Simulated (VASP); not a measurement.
```
MnSb
1.0
    1.96601    -3.40523     0.00000
    1.96601     3.40523     0.00000
    0.00000     0.00000     5.39083
Mn Sb
2 2
Direct
  0.00000   0.00000   0.50000
  0.00000   0.00000   0.00000
  0.33333   0.66667   0.25000
  0.66667   0.33333   0.75000
```
Starting moments (μB, in the order of the record's atoms Mn Mn Sb Sb): 2.8 2.8 -0.1 -0.1.

These are AM05 GGA, VASP's PBE PAW potentials (set 64) (plane waves; VASP) values and carry that method's errors. Numerical set-up: 520 eV cut-off, 9×9×6 Γ-centred mesh, first-order Methfessel-Paxton smearing of 0.10 eV, potentials Mn_pv Sb.

Unless said otherwise, spin-orbit coupling is left out, though it shifts the bands of the heavy elements here.

### Question
Predict the cell moment, energy per atom (σ→0), pressure, band gap (on the k-mesh) with the smallest direct gap where there is one.

### Answer

- band gap (on the k-mesh) = none (metal, semimetal or under 0.01 eV)
- cell moment = 5.36 μB
- energy per atom (σ→0) = -6.840 eV/atom
- pressure = 2.69 GPa

### Question
Give the moment on each site (PAW-sphere projection).

### Answer

```tsv
site	moment (μB)
Mn1	2.70
Mn2	2.70
Sb3	-0.10
Sb4	-0.10
```

The absolute energy has meaning only against runs of the same code, potentials and settings.

The compound is MnSb in the NiAs type structure. This cell is one point of a volume scan, at 0.97 of the reference volume.
